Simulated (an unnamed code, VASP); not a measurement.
# AlP in two plane-wave programs, part 2 of 2

Aim: how closely do two programs agree when they are given the same cell, functional and k mesh? The cell is taken from a series of runs on this material, whose earlier steps may have relaxed, scaled, displaced or heated it; both programs get it as it stands.

VASP 6.6.1 and the unnamed code.

So far. Step 2 (unnamed code: single point, HSE06): The run ends at a pressure of -1.39 GPa.

## (3) VASP: single point, HSE06

Level of this step: HSE06; plane waves and PAW (P, Al) (VASP).

The same cell, functional, mesh and smearing now go to VASP, with its own data sets.

Lines of VASP's logs that name or quote its potential files are left out.

The run reads the wave functions of an earlier VASP run, which isn't shown here.

Input file INCAR:

```
SYSTEM = AlP
PREC = Accurate
ENCUT = 400
EDIFF = 1E-06
NELM = 100
ISMEAR = -1
SIGMA = 0.02
LREAL = .FALSE.
ALGO = Normal
LHFCALC = .TRUE.
AEXX = 0.25
GGA = PE
HFSCREEN = 0.208
LASPH = .TRUE.
NBANDS = 14
PRECFOCK = Fast
LORBIT = 11
LWAVE = .FALSE.
LCHARG = .FALSE.
KPAR = 8
ISIF = 2
```

Input file POSCAR:

```
AlP
1.0
    3.9453753000      0.0000000000      0.0000000000
    0.0000000000      3.9453753000      0.0000000000
    0.0000000000      0.0000000000      5.3526888625
P Al
2 2
Direct
    0.5000000000      0.0000000000      0.7500000000
    0.0000000000      0.5000000000      0.2500000000
    0.0000000000      0.0000000000      0.0000000000
    0.5000000000      0.5000000000      0.5000000000
```

Input file KPOINTS:

```
Automatic mesh
0
Gamma
5 5 4
0 0 0
```

PAW data sets: P and Al (PBE family, release 64).

On the command line:

```sh
$ mpirun -np 8 vasp_std
```

Numbers of over 12 decimals in the logs are rounded to 6 here.

The log of the run:

```text
[banner, memory and clock lines left out]
running    8 mpi-ranks, on    1 nodes
 distrk:  each k-point on    1 cores,    8 groups
 distr:  one band on    1 cores,    1 groups

 POSCAR found type information on POSCAR P Al
 POSCAR found :  2 types and       4 ions
|                                                                             |
|           W    W    AA    RRRRR   N    N  II  N    N   GGGG   !!!           |
|           W    W   A  A   R    R  NN   N  II  NN   N  G    G  !!!           |
|           W    W  A    A  R    R  N N  N  II  N N  N  G       !!!           |
|           W WW W  AAAAAA  RRRRR   N  N N  II  N  N N  G  GGG   !            |
|           WW  WW  A    A  R   R   N   NN  II  N   NN  G    G                |
|           W    W  A    A  R    R  N    N  II  N    N   GGGG   !!!           |
|                                                                             |
|     For optimal performance we recommend to set                             |
|       NCORE = 2 up to number-of-cores-per-socket                            |
|     NCORE specifies how many cores store one orbital (NPAR=cpu/NCORE).      |
|     This setting can greatly improve the performance of VASP for DFT.       |
|     The default, NCORE=1 might be grossly inefficient on modern             |
|     multi-core architectures or massively parallel machines. Do your        |
|     Unfortunately you need to use the default for GW and RPA                |
|     calculations (for HF NCORE is supported but not extensively tested      |
|     yet).                                                                   |
|                                                                             |

 LDA part: xc-table for (Slater+PW92), standard interpolation
 found WAVECAR, reading the header
 POSCAR, INCAR and KPOINTS ok, starting setup
 FFT: planning ... GRIDC
 FFT: planning ... GRID_SOFT
 FFT: planning ... GRID
 reading WAVECAR
 the WAVECAR file was read successfully
 initial charge from wavefunction
 entering main loop
       N       E                     dE             d eps       ncg     rms          rms(c)
DAV:   1    -0.239668553717E+02   -0.23967E+02   -0.92513E-01   708   0.532E+00    0.123E+01
DAV:   2    -0.239728821383E+02   -0.60268E-02   -0.18648E-02   588   0.804E-01    0.800E+00
DAV:   3    -0.239717937992E+02    0.10883E-02   -0.54722E-04   588   0.164E-01    0.481E+00
DAV:   4    -0.239713539655E+02    0.43983E-03   -0.95477E-05   606   0.622E-02    0.286E+00
DAV:   5    -0.239711993783E+02    0.15459E-03   -0.37044E-05   594   0.358E-02    0.167E+00
DAV:   6    -0.239711470703E+02    0.52308E-04   -0.12472E-05   600   0.211E-02    0.956E-01
DAV:   7    -0.239711290659E+02    0.18004E-04   -0.43893E-06   598   0.126E-02    0.542E-01
DAV:   8    -0.239711232417E+02    0.58242E-05   -0.11675E-06   378   0.739E-03    0.318E-01
DAV:   9    -0.239711215244E+02    0.17174E-05   -0.78234E-07   324   0.616E-03    0.180E-01
DAV:  10    -0.239711209644E+02    0.55997E-06   -0.34136E-07   324   0.426E-03
   1 F= -.23971121E+02 E0= -.23971121E+02  d E =-.109132E-10
```

Parts of OUTCAR (step 3):

```text
ion  position               nearest neighbor table
   1  0.500  0.000  0.750-   3 2.38   4 2.38   4 2.38   3 2.38
   2  0.000  0.500  0.250-   3 2.38   4 2.38   3 2.38   4 2.38
   3  0.000  0.000  0.000-   1 2.38   2 2.38   2 2.38   1 2.38
   4  0.500  0.500  0.500-   1 2.38   2 2.38   1 2.38   2 2.38

  LATTYP: Found a simple tetragonal cell.
 ALAT       =     3.9453753000
 C/A-ratio  =     1.3566995420

 Subroutine GETGRP returns: Found  8 space group operations
 (whereof  8 operations were pure point group operations)

The static configuration has the point symmetry D_2d.

 Found     18 irreducible k-points:

   k-points           NKPTS =     18   k-points in BZ     NKDIM =    100   number of bands    NBANDS=     14

   dimension x,y,z NGX =    28 NGY =   28 NGZ =   36
   dimension x,y,z NGXF=    56 NGYF=   56 NGZF=   72

   ENCUT  =  400.0 eV  29.40 Ry    5.42 a.u.   6.43  6.43  8.73*2*pi/ulx,y,z

   NELECT =      16.0000    total number of electrons

 k-points in reciprocal lattice and weights: Automatic mesh
   0.00000000  0.00000000  0.00000000       0.010
   0.20000000  0.00000000  0.00000000       0.040
   0.40000000  0.00000000  0.00000000       0.040
   0.20000000  0.20000000  0.00000000       0.040
   0.40000000  0.20000000  0.00000000       0.080
   0.40000000  0.40000000  0.00000000       0.040
   0.00000000  0.00000000  0.25000000       0.020
   0.20000000  0.00000000  0.25000000       0.080
   0.40000000  0.00000000  0.25000000       0.080
[...]
0.40000000  0.20000000  0.50000000       0.080
   0.40000000  0.40000000  0.50000000       0.040

  exchange ACFDT corr.  =         0.00000000  see jH, gK, PRB 81, 115126

 average (electrostatic) potential at core
       1 -79.2835       2 -79.2835       3 -71.4000       4 -71.4000

 E-fermi :   4.4385

 k-point     1 :       0.0000    0.0000    0.0000
  band No.  band energies     occupation
    ...
      4       1.4274      2.00000
      5       1.4274      2.00000
      6       3.8328      2.00000
      7       3.8328      2.00000
      8       4.0288      2.00000
      9       6.0698      0.00000
     10       6.8705      0.00000
     11       7.8931      0.00000
     12       9.3258      0.00000
     13       9.3730      0.00000
    ...

 k-point     2 :       0.2000    0.0000    0.0000
  band No.  band energies     occupation
    ...
      4       0.4703      2.00000
      5       1.6877      2.00000
      6       2.1664      2.00000
      7       3.3153      2.00000
      8       3.7070      2.00000
      9       6.6950      0.00000
     10       8.7077      0.00000
     11       8.7620      0.00000
     12       9.4631      0.00000
     13       9.6619      0.00000
    ...

 k-point     3 :       0.4000    0.0000    0.0000
  band No.  band energies     occupation
    ...
      4       0.0155      2.00000
      5       0.4636      2.00000
      6       1.7856      2.00000
      7       2.3807      2.00000
      8       3.1987      2.00000
      9       7.6765      0.00000
     10       8.7843      0.00000
     11      10.3330      0.00000
     12      10.4616      0.00000
     13      11.1264      0.00000
    ...

  Total       -1.2585964     -1.2585964      0.0511883      0.0000000      0.0000000      0.0000000
  in kB      -24.2018420    -24.2018420      0.9843124      0.0000000      0.0000000      0.0000000
  external PRESSURE =     -15.8064572 kB  Pullay stress =       0.0000000 kB

  energy-cutoff  :      400.00
  volume of cell :       83.32
      direct lattice vectors                 reciprocal lattice vectors
     3.945375300  0.000000000  0.000000000     0.253461312  0.000000000  0.000000000
     0.000000000  3.945375300  0.000000000     0.000000000  0.253461312  0.000000000
     0.000000000  0.000000000  5.352688862     0.000000000  0.000000000  0.186821993

 POSITION                                       TOTAL-FORCE (eV/Angst)
 -----------------------------------------------------------------------------------
      1.97269      0.00000      4.01452         0.000000     -0.000000      0.000000
      0.00000      1.97269      1.33817        -0.000000      0.000000     -0.000000
      0.00000      0.00000      0.00000         0.000000      0.000000      0.000000
      1.97269      1.97269      2.67634         0.000000      0.000000      0.000000
 -----------------------------------------------------------------------------------
    total drift:                               -0.000000     -0.000000      0.000004

  FREE ENERGIE OF THE ION-ELECTRON SYSTEM (eV)
  ---------------------------------------------------
  free  energy   TOTEN  =       -23.9711209644 eV

  energy  without entropy=      -23.9711209644  energy(sigma->0) =      -23.97112096

 total charge
# of ion       s       p       d       tot
------------------------------------------
    1        1.005   1.598   0.000   2.603
    2        1.005   1.598   0.000   2.603
    3        0.448   0.390   0.000   0.838
    4        0.448   0.390   0.000   0.838
--------------------------------------------------
tot          2.907   3.976   0.000   6.883

[... 3 further parts left out ...]
```

The run ends at a pressure of -1.58 GPa.

## (4) Side by side

Known differences besides the potentials themselves: exact exchange at q = 0 is treated differently, which shows on coarse meshes; VASP keeps PBE cores, the unnamed code makes them for the functional; the cutoff is 600 eV in the unnamed code and 400 eV in VASP; VASP takes a coarser grid for exact exchange (PRECFOCK = Fast). Total energies have different zeros and are not compared.

Compared:

| quantity | unnamed code | VASP | difference |
| --- | --- | --- | --- |
| pressure (GPa) | -1.39 | -1.58 | +0.19 |
| gap on the k mesh (eV) | 2.041 | 2.041 | 0.000 |

A gap on the mesh is an upper bound, since the band edges may lie between its points.

## (5) Results

```
difference in gap on the k mesh (single point, HSE06) : 8.0e-5 eV
```

**Reading.** The difference in gap on the k mesh is 8.0e-5 eV (single point, HSE06), within the 0.08 eV picked in this series as the mark of a large difference. Such differences can come from data sets, numerical settings and the points named under the comparisons, not from the functional's error against experiment.

[Lines on the potential files, build, host, timing and source positions are cut from VASP's logs without a mark.]

[Logs are printed without paths, hosts, clocks, repeated set-up lines and the standing remarks that a program may print on its own settings, such as how far it seeks lower states.]

[Hosts, paths, dates, database ids (printed as entryN), source tags and the programs' standing remarks are cut or masked in the printed files.]

[VASP runs that did not converge can be left out without a line of their own.]
